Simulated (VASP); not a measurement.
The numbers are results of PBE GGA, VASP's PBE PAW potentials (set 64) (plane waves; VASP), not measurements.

VASP input:

INCAR:
```
# general
SYSTEM  = HfS2
PREC    = Accurate
ENCUT   = 400   # plane-wave cut-off (eV)
LREAL   = .FALSE.   # projection in real space or not
LASPH   = .TRUE.
ICHARG  = 11

# electronic loop
EDIFF   = 1E-7
NELM    = 100   # most electronic steps
ALGO    = Normal   # blocked Davidson
LMAXMIX = 6   # l cut-off of mixed one-centre charges

# smearing
ISMEAR  = 0   # Gaussian
SIGMA   = 0.05

# functional
GGA     = PE   # PBE

# output
LWAVE   = .FALSE.
LCHARG  = .FALSE.
LORBIT  = 11   # lm-projected
```

File POSCAR:
```
HfS2
13.1140890
  0.1391053636  -0.2409375407   0.0000000000
  0.1391053636   0.2409375407   0.0000000000
  0.0000000000   0.0000000000   0.4999999811
Hf S
1 2
direct
  0.0000000000   0.0000000000   0.0000000000
  0.3333330000   0.6666670000   0.2199338795
  0.6666670000   0.3333330000   0.7800661205
```

KPOINTS:
```
k-points along high-symmetry lines
10
Line-mode
Reciprocal
  0.000000   0.000000   0.000000 ! GAMMA
  0.500000   0.000000   0.000000 ! M

  0.500000   0.000000   0.000000 ! M
  0.333333   0.333333   0.000000 ! K

  0.333333   0.333333   0.000000 ! K
  0.000000   0.000000   0.000000 ! GAMMA

  0.000000   0.000000   0.000000 ! GAMMA
  0.000000   0.000000   0.500000 ! A

  0.000000   0.000000   0.500000 ! A
  0.500000   0.000000   0.500000 ! L

  0.500000   0.000000   0.500000 ! L
  0.333333   0.333333   0.500000 ! H

  0.333333   0.333333   0.500000 ! H
  0.000000   0.000000   0.500000 ! A

  0.500000   0.000000   0.500000 ! L
  0.500000   0.000000   0.000000 ! M

  0.333333   0.333333   0.500000 ! H
  0.333333   0.333333   0.000000 ! K
```

POTCAR, in this order: Hf_pv S (PBE.64 set). Program: vasp_std. Read from the step before: CHGCAR.

The resulting files:

File OSZICAR:
```
       N       E                     dE             d eps       ncg     rms          rms(c)
DAV:   1     0.744442659501E+02    0.74444E+02   -0.98445E+03  2996   0.104E+03
DAV:   2    -0.177872299233E+02   -0.92231E+02   -0.90363E+02  3575   0.223E+02
DAV:   3    -0.222857028265E+02   -0.44985E+01   -0.44297E+01  3688   0.448E+01
DAV:   4    -0.223629340230E+02   -0.77231E-01   -0.77203E-01  3657   0.638E+00
DAV:   5    -0.223647801578E+02   -0.18461E-02   -0.18459E-02  3799   0.890E-01
DAV:   6    -0.223648489475E+02   -0.68790E-04   -0.68785E-04  3845   0.165E-01
DAV:   7    -0.223648512397E+02   -0.22922E-05   -0.22919E-05  3922   0.247E-02
DAV:   8    -0.223648513431E+02   -0.10343E-06   -0.10360E-06  3275   0.453E-03
DAV:   9    -0.223648513478E+02   -0.46998E-08   -0.47050E-08  3273   0.908E-04
   1 F= -.22364851E+02 E0= -.22364851E+02  d E =-.986189E-12
```

File OUTCAR:
```
 val. band max:        2.0742354858   @ k =   0.0000   0.0000   0.0000

 cond. band min:       3.3258800195   @ k =   0.5000   0.0000   0.5000



 k-point     1 :       0.0000    0.0000    0.0000
  band No.  band energies     occupation
      1     -28.6005      2.00000
      2     -28.4902      2.00000
      3     -28.4901      2.00000
      4     -10.7304      2.00000
      5      -9.2577      2.00000
      6      -2.1705      2.00000
      7      -0.5334      2.00000
      8      -0.5334      2.00000
      9       1.7304      2.00000
     10       2.0742      2.00000
     11       2.0742      2.00000
     12       4.1570      0.00000
     13       4.1570      0.00000
     14       4.7926      0.00000
     15       7.4170      0.00000

 k-point     2 :       0.0556    0.0000    0.0000
  band No.  band energies     occupation
      1     -28.5995      2.00000
      2     -28.4957      2.00000
      3     -28.4914      2.00000
      4     -10.6951      2.00000
      5      -9.2615      2.00000
      6      -2.1294      2.00000
      7      -0.5961      2.00000
      8      -0.5143      2.00000
      9       1.7774      2.00000
     10       1.8314      2.00000
     11       1.9803      2.00000
     12       4.1872      0.00000
     13       4.2730      0.00000
     14       4.8505      0.00000
     15       7.4841      0.00000

 k-point     3 :       0.1111    0.0000    0.0000
  band No.  band energies     occupation
      1     -28.5965      2.00000
      2     -28.5117      2.00000
      3     -28.4950      2.00000
      4     -10.5920      2.00000
      5      -9.2721      2.00000
      6      -2.0097      2.00000
      7      -0.7476      2.00000
      8      -0.4612      2.00000
      9       1.2529      2.00000
     10       1.7574      2.00000
     11       1.8756      2.00000
     12       4.1653      0.00000
     13       4.5577      0.00000
     14       5.0253      0.00000
     15       7.2454      0.00000

...
```

The density is held fixed in this step, so its total energy and stress have no physical meaning. Without a dispersion term in the relaxation, distances and binding between the weakly bound layers, chains or molecules are unreliable, and so is what depends on them. Unless said otherwise, spin-orbit coupling is left out, though it shifts the bands of the heavy elements here.

The compound is HfS2 in the 1T layered structure. It was relaxed first, which changed the volume by +13 %.
